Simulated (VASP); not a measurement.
# GeF2 (R-3m) in VASP: notebook

GeF2 is run at these levels: PBE; tasks: relaxation of shape and atoms at fixed volume.

Everything below comes from runs of VASP 6.6.1. Logs are shortened: lines on timing, memory, paths and dates and some standing lists are left out, and cuts for length are marked.

## Step 1: The cell of the first run

The typed cell holds 3 atoms: a = 4.046 Å, b = 4.046 Å, c = 4.046 Å, α = 59.95°, β = 59.95°, γ = 59.95°.

## Step 2: Relaxation of shape and atoms at fixed volume, PBE (15.59 Å³/atom)

INCAR

```
PREC     = Accurate       # precision mode
ENCUT    = 600            # plane-wave cutoff, eV
EDIFF    = 1E-7           # SCF threshold, eV
ISMEAR   = 0              # smearing method
SIGMA    = 0.02           # smearing width, eV
LREAL    = False          # projectors in reciprocal space
LASPH    = True           # aspherical terms in the spheres
NELM     = 120            # most SCF steps
ALGO     = Normal         # electronic algorithm
ISIF     = 4              # what is computed and relaxed
LWAVE    = False          # write WAVECAR
LCHARG   = False          # write CHGCAR
GGA      = PE             # functional
IBRION   = 2              # ionic algorithm
NSW      = 50             # ionic steps
EDIFFG   = -0.01          # ionic threshold
GGA_COMPAT= False        
NELMIN   = 4
```

KPOINTS

```
regular mesh
0
Gamma
  6 6 6
```

POSCAR

```
GeF2
1.0
    2.0214858793      1.1671054165      3.3045877979
   -2.0214858793      1.1671054165      3.3045877979
    0.0000000000     -2.3342108331      3.3045877979
Ge F
1 2
Direct
    0.5000000000      0.5000000000      0.5000000000
    0.2500346289      0.2500346289      0.2500346289
    0.7499653711      0.7499653711      0.7499653711
```

Potentials or basis: VASP PAW PBE potentials, release 64 (Ge_d, F).

Command:

```sh
> cat potpaw_PBE.64/Ge_d/POTCAR potpaw_PBE.64/F/POTCAR > POTCAR
> mpirun -np 1 vasp_std > vasp.out
```

OUTCAR:

```text
PREC = Accurate
   ENCUT = 600
   EDIFF = 1E-7
   ISMEAR = 0
   LREAL = False
   LASPH = True
   NELM = 120
   ISIF = 4
   GGA = PE
   IBRION = 2
   NSW = 50
   EDIFFG = -0.01
   NELMIN = 4

 ion  position               nearest neighbor table
   1  0.500  0.500  0.500-
   2  0.250  0.250  0.250-
   3  0.750  0.750  0.750-

  LATTYP: Found a trigonal (rhomboedric) cell.
 ALAT       =     4.0458424002
 COS(alpha) =     0.5007092771

  Lattice vectors:

 A1 = (   2.0214858793,   1.1671054165,   3.3045877979)
 A2 = (  -2.0214858793,   1.1671054165,   3.3045877979)
 A3 = (   0.0000000000,  -2.3342108331,   3.3045877979)

Analysis of symmetry for initial positions (statically):
=====================================================================
 Subroutine PRICEL returns:
 Original cell was already a primitive cell.

 Routine SETGRP: Setting up the symmetry group for a
 trigonal (rhombohedral) supercell.

 Subroutine GETGRP returns: Found 12 space group operations
 (whereof 12 operations were pure point group operations)
 out of a pool of 12 trial point group operations.

The static configuration has the point symmetry D_3d.

Analysis of symmetry for dynamics (positions and initial velocities):
=====================================================================
 Subroutine PRICEL returns:
 Original cell was already a primitive cell.

 Routine SETGRP: Setting up the symmetry group for a
 trigonal (rhombohedral) supercell.

 Subroutine GETGRP returns: Found 12 space group operations
 (whereof 12 operations were pure point group operations)
 out of a pool of 12 trial point group operations.

The dynamic configuration has the point symmetry D_3d.

 Subroutine INISYM returns: Found 12 space group operations
 (whereof 12 operations are pure point group operations),
 and found     1 'primitive' translations

----------------------------------------------------------------------------------------

                                     Primitive cell

  volume of cell :      46.7788

  direct lattice vectors                    reciprocal lattice vectors
     2.021485879  1.167105417  3.304587798     0.247342811  0.142803439  0.100869868
    -2.021485879  1.167105417  3.304587798    -0.247342811  0.142803439  0.100869868
     0.000000000 -2.334210833  3.304587798     0.000000000 -0.285606877  0.100869868

  length of vectors
     4.045842400  4.045842400  4.045842400     0.302896052  0.302896052  0.302896052
[... 83 lines left out ...]
   EDIFF  = 0.1E-06   stopping-criterion for ELM
   LREAL  =      F    real-space projection
   EDIFFG = -.1E-01   stopping-criterion for IOM
   NSW    =     50    number of steps for IOM
   IBRION =      2    ionic relax: 0-MD 1-quasi-New 2-CG
   NFREE  =      1    steps in history (QN), initial steepest desc. (CG)
   ISIF   =      4    stress and relaxation
   ISYM   =      2    0-nonsym 1-usesym 2-fastsym
   POTIM  = 0.5000    time-step for ionic-motion
   TEBEG  =    0.0;   TEEND  =   0.0 temperature during run
   PSTRESS=    0.0 pullay stress
   NELECT =      28.0000    total number of electrons
   NUPDOWN=      -1.0000    fix difference up-down
   EMIN   =  10.00;   EMAX   =-10.00  energy-range for DOS
   EFERMI =   0.00;   METHOD = LEGACY
   ISMEAR =     0;   SIGMA  =   0.02  broadening in eV -4-tet -1-fermi 0-gaus
   EFERMI_NEDOS =   21; number of points for ismear=-14 and -15
   IALGO  =     38    algorithm
   IMIX   =      4    mixing-type and parameters
     AMIX     =   0.40;   BMIX     =  1.00
     AMIX_MAG =   1.60;   BMIX_MAG =  1.00
  volume/ion in A,a.u.               =      15.59       105.23
  Fermi-wavevector in a.u.,A,eV,Ry     =   1.379678  2.607213 25.898843  1.903511
  Thomas-Fermi vector in A             =   2.504625
   LORBIT       =      0    0 simple, 1 ext, 2 COOP (PROOUT), +10 PAW based schemes
   GGA     = PE    functional components
   LHFCALC =     F    Hartree Fock is set to
   AEXX    =    0.0000 exact exchange contribution
   IVDW    =     0    specifies the selected vdW correction
   LEPSILON=     F    determine dielectric tensor
   LRPA    =     F    only Hartree local field effects (RPA)
 conjugate gradient relaxation of ions
 non-spin polarized calculation
 Gauss-broadening in eV      SIGMA  =   0.02
  energy-cutoff  :      600.00
  volume of cell :       46.78
 maximum number of plane-waves:      1588
   NGX = 17   NGY = 17   NGZ = 17

 number of electron      28.0000002 magnetization

 Free energy of the ion-electron system (eV)
  ---------------------------------------------------
  ext. energy  EPLUGINS =         0.00000000
  ---------------------------------------------------
  free energy    TOTEN  =       -13.81095419 eV

  energy without entropy =      -13.81095419  energy(sigma->0) =      -13.81095419

 E-fermi :   0.2906     XC(G=0):  -9.3146

 val. band max:        0.1143094654   @ k =   0.5000   0.0000   0.0000
 cond. band min:       3.8811580774   @ k =   0.5000   0.5000   0.0000
 fundamental gap:      3.7668486121
 Fermi energy:         0.2905698842

 k-point     1 :       0.0000    0.0000    0.0000
  band No.  band energies     occupation
      1     -23.1940      2.00000
      2     -23.1940      2.00000
      3     -23.1917      2.00000
      4     -23.1915      2.00000
      5     -23.1915      2.00000
      6     -20.9723      2.00000
[... 481 lines left out ...]
      5     -23.1856      2.00000
      6     -20.5775      2.00000
[... 10 lines left out ...]
     17       6.8256      0.00000
     18       9.9090      0.00000

 [... further k-points ...]

------------------------ aborting loop because EDIFF is reached ----------------------------------------

  FORCE on cell =-STRESS in cart. coord.  units (eV):
  Direction    XX          YY          ZZ          XY          YZ          ZX
  --------------------------------------------------------------------------------------
  -------------------------------------------------------------------------------------
  Total       -1.9476392     -1.9476392     -1.9508342      0.0000000      0.0000000     -0.0000000
  in kB      -66.7067463    -66.7067463    -66.8161724      0.0000000      0.0000000     -0.0000000
  external PRESSURE =     -66.7432217 kB  Pullay stress =       0.0000000 kB

 VOLUME and BASIS-vectors are now :
 -----------------------------------------------------------------------------
  energy-cutoff  :      600.00
  volume of cell :       46.78
      direct lattice vectors                 reciprocal lattice vectors
     2.021485879  1.167105417  3.304587798     0.247342811  0.142803439  0.100869868
    -2.021485879  1.167105417  3.304587798    -0.247342811  0.142803439  0.100869868
     0.000000000 -2.334210833  3.304587798     0.000000000 -0.285606877  0.100869868

 POSITION                                       TOTAL-FORCE (eV/Angst)
 -----------------------------------------------------------------------------------
      0.00000     -0.00000      4.95688        -0.000000      0.000000      0.000000
      0.00000     -0.00000      2.47878         0.000000      0.000000     -0.001860
      0.00000     -0.00000      7.43498         0.000000     -0.000000      0.001860
 -----------------------------------------------------------------------------------
    total drift:                                0.000000      0.000000      0.000000

  FREE ENERGIE OF THE ION-ELECTRON SYSTEM (eV)
  ---------------------------------------------------
  free  energy   TOTEN  =       -13.8109541881 eV

  energy  without entropy=      -13.8109541881  energy(sigma->0) =      -13.81095419

 reached required accuracy - stopping structural energy minimisation
```

CONTCAR:

```text
GeF2
   1.00000000000000
     2.0214858793000001    1.1671054165000001    3.3045877979000000
    -2.0214858793000001    1.1671054165000001    3.3045877979000000
     0.0000000000000000   -2.3342108331000002    3.3045877979000000
  Ge              F
     1     2
Direct
     0.5000000000000000    0.5000000000000000    0.5000000000000000
     0.2500346289000035    0.2500346289000035    0.2500346289000035
     0.7499653710999965    0.7499653710999965    0.7499653710999965

  0.00000000E+00  0.00000000E+00  0.00000000E+00
  0.00000000E+00  0.00000000E+00  0.00000000E+00
  0.00000000E+00  0.00000000E+00  0.00000000E+00
```

Wall time 29 s (1 thread of Intel Xeon 8481C, shared host); peak memory 0.19 GiB.

What came out:

| Item | Value |
| --- | --- |
| Free energy | -13.8110 eV |
| Pressure after relaxing | -6.7 GPa |
| Band gap on the k mesh | 3.77 eV (least direct gap 4.09 eV) |

Final structure:
```
Ge F
1.0
     2.02149    1.16711    3.30459
    -2.02149    1.16711    3.30459
     0.00000   -2.33421    3.30459
Ge F
1 2
Direct
  0.50000 0.50000 0.50000
  0.25003 0.25003 0.25003
  0.74997 0.74997 0.74997
```

Levels at points of the mesh, in eV from the valence-band top:
```tsv
k point	band 11	band 12	band 13	band 14	band 15	band 16	band 17	band 18
(0.00, 0.00, 0.00)	-2.68	-1.82	-1.82	-1.82	5.42	5.43	5.43	10.98
(0.50, 0.00, 0.00)	-2.64	-2.23	-2.23	0.00	4.79	6.25	6.26	13.41
(0.50, 0.50, 0.00)	-1.44	-1.43	-1.27	-0.33	3.77	6.75	6.75	9.39
(0.50, 0.50, 0.50)	-2.64	-2.23	-2.23	0.00	4.78	6.26	6.26	13.42
```

## Step 3: Relaxation of shape and atoms at fixed volume, PBE (13.32 Å³/atom)

This run uses another cell than the first one, of 13.32 Å³/atom.

INCAR

```
SYSTEM = GeF2
PREC = Accurate ; ENCUT = 600
EDIFF = 1E-7 ; ISMEAR = 0
SIGMA = 0.02 ; LREAL = .False.
LASPH = .True. ; NELM = 120
ALGO = Normal ; ISIF = 4
LWAVE = .False. ; LCHARG = .False.
GGA = PE ; IBRION = 2
NSW = 50 ; EDIFFG = -0.01
GGA_COMPAT = .False. ; NELMIN = 4
```

KPOINTS

```
Automatic mesh
0
Gamma
  6 6 6
  0 0 0
```

POSCAR

```
GeF2
1.0
    1.9182966490      1.1075290866      3.1359010537
   -1.9182966490      1.1075290866      3.1359010537
    0.0000000000     -2.2150581734      3.1359010537
Ge F
1 2
Direct
    0.5000000000      0.5000000000      0.5000000000
    0.2500346289      0.2500346289      0.2500346289
    0.7499653711      0.7499653711      0.7499653711
```

Potentials or basis: VASP PAW PBE potentials, release 64 (Ge_d, F).

Command:

```sh
> cat potpaw_PBE.64/Ge_d/POTCAR potpaw_PBE.64/F/POTCAR > POTCAR
> mpirun -np 1 vasp_std > vasp.out
```

OUTCAR:

```text
SYSTEM = GeF2
   PREC = Accurate
   ENCUT = 600
   EDIFF = 1E-7
   ISMEAR = 0
   LREAL = .False.
   LASPH = .True.
   NELM = 120
   ISIF = 4
   GGA = PE
   IBRION = 2
   NSW = 50
   EDIFFG = -0.01
   NELMIN = 4

 ion  position               nearest neighbor table
   1  0.500  0.500  0.500-   2 2.35   3 2.35   2 2.35   2 2.35   3 2.35   3 2.35   3 2.35   2 2.35

   2  0.250  0.250  0.250-   1 2.35   1 2.35   1 2.35   1 2.35
   3  0.750  0.750  0.750-   1 2.35   1 2.35   1 2.35   1 2.35

  LATTYP: Found a trigonal (rhomboedric) cell.
 ALAT       =     3.8393174042
 COS(alpha) =     0.5007092771

  Lattice vectors:

 A1 = (   1.9182966490,   1.1075290866,   3.1359010537)
 A2 = (  -1.9182966490,   1.1075290866,   3.1359010537)
 A3 = (   0.0000000000,  -2.2150581734,   3.1359010537)

Analysis of symmetry for initial positions (statically):
=====================================================================
 Subroutine PRICEL returns:
[... 171 lines left out ...]
  free energy    TOTEN  =       -13.85355950 eV

  energy without entropy =      -13.85355950  energy(sigma->0) =      -13.85355950

 E-fermi :   2.1406     XC(G=0): -10.0967

 val. band max:        1.9590481614   @ k =   0.5000  -0.0000   0.0000
 cond. band min:       5.7569855783   @ k =   0.5000   0.5000   0.0000
 fundamental gap:      3.7979374169
 Fermi energy:         2.1405856205

 k-point     1 :       0.0000    0.0000    0.0000
  band No.  band energies     occupation
      1     -21.3735      2.00000
      2     -21.3734      2.00000
      3     -21.3734      2.00000
      4     -21.3682      2.00000
      5     -21.3682      2.00000
      6     -20.5122      2.00000
[... 481 lines left out ...]
      5     -21.3604      2.00000
      6     -19.8806      2.00000
[... 10 lines left out ...]
     17       9.2161      0.00000
     18      11.3862      0.00000

 [... further k-points ...]

------------------------ aborting loop because EDIFF is reached ----------------------------------------

  FORCE on cell =-STRESS in cart. coord.  units (eV):
  Direction    XX          YY          ZZ          XY          YZ          ZX
  --------------------------------------------------------------------------------------
  -------------------------------------------------------------------------------------
  Total        1.4233437      1.4233437      1.4121326     -0.0000000     -0.0000000     -0.0000000
  in kB       57.0474018     57.0474018     56.5980611     -0.0000000     -0.0000000     -0.0000000
  external PRESSURE =      56.8976216 kB  Pullay stress =       0.0000000 kB

 VOLUME and BASIS-vectors are now :
 -----------------------------------------------------------------------------
  energy-cutoff  :      600.00
  volume of cell :       39.97
      direct lattice vectors                 reciprocal lattice vectors
     1.918296649  1.107529087  3.135901054     0.260647904  0.150485137  0.106295871
    -1.918296649  1.107529087  3.135901054    -0.260647904  0.150485137  0.106295871
     0.000000000 -2.215058173  3.135901054     0.000000000 -0.300970275  0.106295871

 POSITION                                       TOTAL-FORCE (eV/Angst)
 -----------------------------------------------------------------------------------
      0.00000     -0.00000      4.70385         0.000000     -0.000000     -0.000000
      0.00000     -0.00000      2.35225        -0.000000     -0.000000      0.000829
      0.00000     -0.00000      7.05545        -0.000000      0.000000     -0.000829
 -----------------------------------------------------------------------------------
    total drift:                                0.000000      0.000000      0.000000

  FREE ENERGIE OF THE ION-ELECTRON SYSTEM (eV)
  ---------------------------------------------------
  free  energy   TOTEN  =       -13.8535594973 eV

  energy  without entropy=      -13.8535594973  energy(sigma->0) =      -13.85355950

 reached required accuracy - stopping structural energy minimisation
```

OSZICAR:

```text
N       E                     dE             d eps       ncg     rms          rms(c)
DAV:   1     0.293414970918E+03    0.29341E+03   -0.16758E+04  1266   0.394E+03
DAV:   2     0.190875203346E+02   -0.27433E+03   -0.26341E+03  1312   0.701E+02
DAV:   3    -0.142677334504E+02   -0.33355E+02   -0.32901E+02  1290   0.180E+02
DAV:   4    -0.153984183335E+02   -0.11307E+01   -0.11287E+01  1240   0.342E+01
DAV:   5    -0.154179056775E+02   -0.19487E-01   -0.19487E-01  1198   0.500E+00    0.745E+00
DAV:   6    -0.138599611058E+02    0.15579E+01   -0.83389E+00  1610   0.320E+01    0.246E+00
DAV:   7    -0.138542349274E+02    0.57262E-02   -0.31595E-01  1164   0.429E+00    0.134E+00
DAV:   8    -0.138539915220E+02    0.24341E-03   -0.66996E-02  1238   0.329E+00    0.338E-01
DAV:   9    -0.138529505893E+02    0.10409E-02   -0.11270E-02  1436   0.129E+00    0.872E-02
DAV:  10    -0.138535575340E+02   -0.60694E-03   -0.89468E-04  1334   0.380E-01    0.268E-02
DAV:  11    -0.138535555230E+02    0.20109E-05   -0.59619E-05  1302   0.102E-01    0.662E-03
DAV:  12    -0.138535594078E+02   -0.38848E-05   -0.78553E-06  1164   0.417E-02    0.984E-04
DAV:  13    -0.138535595102E+02   -0.10232E-06   -0.50859E-07  1206   0.716E-03    0.728E-04
DAV:  14    -0.138535594973E+02    0.12846E-07   -0.89797E-08   892   0.744E-03
   1 F= -.13853559E+02 E0= -.13853559E+02  d E =-.138536E+02
```

CONTCAR:

```text
GeF2
   1.00000000000000
     1.9182966490000000    1.1075290866000000    3.1359010537000001
    -1.9182966490000000    1.1075290866000000    3.1359010537000001
     0.0000000000000000   -2.2150581734000001    3.1359010537000001
  Ge              F
     1     2
Direct
     0.5000000000000000    0.5000000000000000    0.5000000000000000
     0.2500346289000035    0.2500346289000035    0.2500346289000035
     0.7499653710999965    0.7499653710999965    0.7499653710999965

  0.00000000E+00  0.00000000E+00  0.00000000E+00
  0.00000000E+00  0.00000000E+00  0.00000000E+00
  0.00000000E+00  0.00000000E+00  0.00000000E+00
```

Run time: 14 s. Hardware: 1 thread of Intel Xeon 8481C, shared host; peak memory 0.19 GiB.

Results:

| Property | Result |
| --- | --- |
| Free energy | -13.8536 eV |
| Pressure after relaxing | 5.7 GPa |
| Band gap on the k mesh | 3.80 eV (least direct gap 4.12 eV) |

Final structure:
```
CELL_PARAMETERS angstrom
1.91830 1.10753 3.13590
-1.91830 1.10753 3.13590
0.00000 -2.21506 3.13590
ATOMIC_POSITIONS crystal
Ge 0.50000 0.50000 0.50000
F 0.25003 0.25003 0.25003
F 0.74997 0.74997 0.74997
```

Levels at points of the mesh, in eV from the valence-band top:
```csv
k point,band 11,band 12,band 13,band 14,band 15,band 16,band 17,band 18
"(0.00, 0.00, 0.00)",-3.89,-2.81,-2.81,-2.80,5.50,5.51,5.51,11.41
"(0.50, 0.00, 0.00)",-3.83,-3.35,-3.35,0.00,4.94,6.66,6.67,13.67
"(0.50, 0.50, 0.00)",-2.33,-2.33,-2.13,-0.32,3.80,7.33,7.33,9.00
"(0.50, 0.50, 0.50)",-3.83,-3.35,-3.35,0.00,4.93,6.67,6.67,13.68
```

(Continued in part 2 of 2.)
